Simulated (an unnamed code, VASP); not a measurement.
# One calculation of MgCl2, two programs

```
Mg Cl
1.0
     3.65631    0.00000    0.00000
    -1.82816    3.16646    0.00000
     0.00000    0.00000   32.00000
Mg Cl
1 2
Direct
  0.00000 0.00000 0.50000
  0.33333 0.66667 0.54766
  0.33333 0.66667 0.45234
```

Change from the starting cell: biaxial strain +0.040, atoms relaxed.

Alike in both runs: functional PBE; dispersion D3(BJ); k mesh 9 × 9 × 1; occupations gaussian, width 0.02 eV; no spin polarisation.

The unnamed code relaxed the structure, and its values are those at the end. VASP's run is a single point on that final structure, the one shown.

|  | VASP | unnamed code |
| --- | --- | --- |
| version | VASP 6.6.1 | unnamed code |
| potentials or method | VASP PAW PBE potentials, release 64 (Mg, Cl) | scalar-relativistic, plane waves, PAW |
| plane-wave cutoff (eV) | 520 | 420 |
| valence electrons in the cell | 16 | 24 |

|  | VASP | unnamed code | unnamed code less VASP |
| --- | --- | --- | --- |
| gap on the k mesh at the Fermi level (eV) | 4.42 | 4.42 | +0.002 |
| least direct gap on the mesh (eV) | 4.61 | 4.62 | +0.006 |
| rms of the force components (eV/Å) | 0.011 | 0.002 | -0.0083 |

With one functional, cell and mesh, what is left measures potentials, basis and numerics. The two sets of potentials don't hold the same shells in valence. The unnamed code warned: «stress_scf_threshold_loose».
